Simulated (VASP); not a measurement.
The cell holds one Tl (hcp) (1 0 -1 0) slab, with vacuum along c, ions free to move until forces fall under 0.03 eV/Å, no reconstruction beyond this cell, dipole correction on.

Consider the following.

```
Tl
1.0
    3.59299     0.00000     0.00000
    0.00000     5.62971     0.00000
    0.00000     0.00000    31.13468
Tl
10
Cartesian
  1.79650   2.81486   9.83915
  0.00000   0.00000   8.91244
  0.00000   2.81486  12.98659
  1.79650   0.00000  11.95484
  1.79650   2.81486  16.07338
  0.00000   0.00000  15.06130
  0.00000   2.81486  19.17984
  1.79650   0.00000  18.14808
  1.79650   2.81486  22.22224
  0.00000   0.00000  21.29553
```

Calculation: PBE GGA, VASP's PBE PAW potentials (set 64) (plane waves; VASP 6.6.1). Numerical set-up: 400 eV cut-off, 8×5×1 Γ-centred mesh, first-order Methfessel-Paxton smearing of 0.10 eV, potentials Tl_d.

Slab and bulk use different k-meshes, so the surface energy is good to a few per cent at best. Unless said otherwise, spin-orbit coupling is left out, though it shifts the bands of the heavy elements here.

Question: Predict its surface energy, work function, band gap (on the k-mesh).

Answer: 
```yaml
surface_energy: 0.29 J/m²
work_function: 3.59 eV
band gap (on the k-mesh): none (metal, semimetal or under 0.01 eV)
```

The cell is a thin slab with vacuum, built from Tl (hcp): (100) face.
